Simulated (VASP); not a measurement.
These are PBE GGA, VASP's PBE PAW potentials (set 64) (plane waves; VASP) values and carry that method's errors.

VASP ran on this input.

File KPOINTS:
```
Automatic mesh
0
Gamma
5 5 3
0 0 0
```

File POSCAR:
```
ZrS2
1
    3.7179580000     0.0000000000     0.0000000000
   -1.8589790000     3.2198460000     0.0000000000
    0.0000000000     0.0000000000     6.0845760000
Zr S
1 2
Direct
  0.0000000000   0.0000000000   0.0000000000
  0.6666670000   0.3333330000   0.7620900000
  0.3333330000   0.6666670000   0.2379100000
```

### INCAR
```
LWAVE = .FALSE.
LREAL = .FALSE.   # projection in real space or not
NELM = 100   # most electronic steps
ISMEAR = 0   # Gaussian
LMAXMIX = 4   # l cut-off of mixed one-centre charges
LCHARG = .FALSE.
LASPH = .TRUE.
SIGMA = 0.01
ENCUT = 300
PREC = Accurate
SYSTEM = ZrS2
GGA = PE
EDIFF = 1E-6   # SCF stop (eV)
ISIF = 2   # forces and stress, cell fixed
ALGO = Normal   # blocked Davidson
```

POTCAR, in this order: Zr_sv S (PBE.64 set). Program: vasp_std.

The resulting files:

File OSZICAR:
```
       N       E                     dE             d eps       ncg     rms          rms(c)
DAV:   1     0.127358986977E+03    0.12736E+03   -0.89627E+03   392   0.915E+02
DAV:   2    -0.167605971610E+02   -0.14412E+03   -0.14088E+03   512   0.254E+02
DAV:   3    -0.235723282648E+02   -0.68117E+01   -0.68040E+01   656   0.537E+01
DAV:   4    -0.236614913481E+02   -0.89163E-01   -0.89150E-01   528   0.620E+00
DAV:   5    -0.236647158012E+02   -0.32245E-02   -0.32244E-02   608   0.794E-01    0.155E+01
DAV:   6    -0.214436642991E+02    0.22211E+01   -0.92711E+00   448   0.166E+01    0.794E+00
DAV:   7    -0.213893394206E+02    0.54325E-01   -0.63193E-01   600   0.466E+00    0.367E+00
DAV:   8    -0.213903364725E+02   -0.99705E-03   -0.85677E-02   520   0.192E+00    0.682E-01
DAV:   9    -0.213913276467E+02   -0.99117E-03   -0.11378E-02   528   0.687E-01    0.431E-01
DAV:  10    -0.213915117742E+02   -0.18413E-03   -0.17896E-03   608   0.290E-01    0.150E-01
DAV:  11    -0.213915305725E+02   -0.18798E-04   -0.16973E-04   488   0.806E-02    0.502E-02
DAV:  12    -0.213915606401E+02   -0.30068E-04   -0.58796E-05   504   0.490E-02    0.279E-02
DAV:  13    -0.213915620286E+02   -0.13885E-05   -0.24368E-06   496   0.881E-03    0.108E-02
DAV:  14    -0.213915628083E+02   -0.77969E-06   -0.22181E-06   448   0.902E-03
   1 F= -.21391563E+02 E0= -.21391563E+02  d E =-.886839E-28
```

File OUTCAR:
```
------------------------ aborting loop because EDIFF is reached ----------------------------------------
  FORCE on cell =-STRESS in cart. coord.  units (eV):
  Direction    XX          YY          ZZ          XY          YZ          ZX
  --------------------------------------------------------------------------------------
  Total       -0.8673379     -0.8673378     -0.3802442      0.0000000      0.0000000      0.0000000
  in kB      -19.0778308    -19.0778299     -8.3637924      0.0000000      0.0000000      0.0000000
  external PRESSURE =     -15.5064843 kB  Pullay stress =       0.0000000 kB
  volume of cell :       72.84
      direct lattice vectors                 reciprocal lattice vectors
     3.717958000  0.000000000  0.000000000     0.268964846  0.155286930  0.000000000
    -1.858979000  3.219846000  0.000000000     0.000000000  0.310573860  0.000000000
     0.000000000  0.000000000  6.084576000     0.000000000  0.000000000  0.164349989
 POSITION                                       TOTAL-FORCE (eV/Angst)
 -----------------------------------------------------------------------------------
      0.00000      0.00000      0.00000        -0.000000      0.000000      0.000000
      1.85898      1.07328      4.63699        -0.000000     -0.000000      0.180487
     -0.00000      2.14657      1.44758         0.000000      0.000000     -0.180487
 -----------------------------------------------------------------------------------
    total drift:                               -0.000000      0.000000      0.000000
  FREE ENERGIE OF THE ION-ELECTRON SYSTEM (eV)
  ---------------------------------------------------
  free  energy   TOTEN  =       -21.3915628083 eV

  energy  without entropy=      -21.3915628083  energy(sigma->0) =      -21.39156281
```
(Selected blocks of OUTCAR.)

File OUTCAR:
```
 val. band max:        3.8761054405   @ k =   0.0000   0.0000   0.0000

 cond. band min:       5.0344698780   @ k =   0.0000   0.4000   0.3333


 Fermi energy:         3.9503330976

 k-point     1 :       0.0000    0.0000    0.0000
  band No.  band energies     occupation
      1     -45.1491      2.00000
      2     -23.2049      2.00000
      3     -23.0610      2.00000
      4     -23.0610      2.00000
      5      -8.5450      2.00000
      6      -7.2213      2.00000
      7      -0.1832      2.00000
      8       1.2159      2.00000
      9       1.2159      2.00000
     10       3.8254      2.00000
     11       3.8254      2.00000
     12       3.8761      2.00000
     13       5.4901      0.00000
     14       5.4901      0.00000
     15       6.3061      0.00000
     16       8.8278      0.00000

 k-point     2 :       0.2000   -0.0000    0.0000
  band No.  band energies     occupation
      1     -45.1439      2.00000
      2     -23.1889      2.00000
      3     -23.1391      2.00000
      4     -23.0781      2.00000
      5      -8.1922      2.00000
      6      -7.3013      2.00000
      7       0.2999      2.00000
      8       0.9616      2.00000
      9       1.4166      2.00000
     10       2.0783      2.00000
     11       3.1272      2.00000
     12       3.7785      2.00000
     13       5.4918      0.00000
     14       6.3393      0.00000
     15       6.7048      0.00000
     16       8.4860      0.00000

 k-point     3 :       0.4000   -0.0000    0.0000
  band No.  band energies     occupation
      1     -45.1353      2.00000
      2     -23.2636      2.00000
      3     -23.1613      2.00000
      4     -23.1054      2.00000
      5      -7.6591      2.00000
      6      -7.3081      2.00000
      7       0.0209      2.00000
      8       1.1794      2.00000
      9       1.5062      2.00000
     10       1.5448      2.00000
     11       2.6154      2.00000
     12       2.7681      2.00000
     13       5.1574      0.00000
...
```

At this cut-off the stress carries a Pulay error, which pulls relaxed volumes low.

The structure comes from a computed database's ZrS2 entry; how it stands against other phases isn't given here. The cell was not relaxed at this level.
